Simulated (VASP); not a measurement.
Given:

```xyz
3
Lattice="3.6800 0.0000 0.0000 -1.8400 3.1870 0.0000 0.0000 0.0000 6.1200" Properties=species:S:1:pos:R:3 pbc="T T T"
Co     0.0184     0.0162     0.0100
Br     0.0025     2.0984     1.5268
Br     1.8192     1.0723     4.5832
```
Starting moments (μB, in the order of the record's atoms Co Br Br): 3.0 0.0 0.0.

Method: LDA (Ceperley-Alder, Perdew-Zunger), VASP's LDA PAW potentials (set 64) (plane waves; VASP 6.6.1). Numerical set-up: 300 eV cut-off, 4×4×3 Γ-centred mesh, Gaussian smearing of 0.14 eV, potentials Co Br.

At this cut-off the stress carries a Pulay error, which pulls relaxed volumes low. Energy and stress use the plane-wave basis of the starting cell. The moments were started parallel, and other spin orders were not tried in this run.

Q: The ions, cell shape and volume are relaxed. Give the cell that the relaxation ends in.

A: 
```xyz
3
Lattice="3.4643 -0.0004 -0.0061 -1.7324 2.9991 0.0118 -0.0100 0.0166 5.7094" Properties=species:S:1:pos:R:3 pbc="T T T"
Co     0.0001     0.0002     0.0000
Br     0.0022     1.9952     1.3194
Br     1.7196     1.0200     4.3957
```
Space group C2/m (12), at a tolerance of 0.03 Å. The cell ends with 0.00 μB, on the sites 0.00 0.00 0.00 μB. The starting moment on Co was thus lost, and the relaxed cell belongs to a non-magnetic state. Real CoBr2 is a high-spin antiferromagnet, so this cell and its strong contraction don't describe the real compound. Whether a magnetic state lies lower at this level was not tested.

Q: How do energy and volume change from the first to the last step?

A: The energy (σ→0) changes by -154.5 meV/atom and the volume by -17.4 %, in 23 ionic steps.

The structure comes from a measured CoBr2 entry of the Crystallography Open Database, whose conditions weren't checked. In the starting cell atoms are displaced from their ideal sites. This run relaxes it. The k-mesh is coarse (spacing up to 0.52 per Å, 2π included), so the numbers may not be converged in it. The run is one of a series of settings (EDIFFG = -0.01, IBRION = 2, ISIF = 3, NSW = 50 against the base run), some of them coarse on purpose.
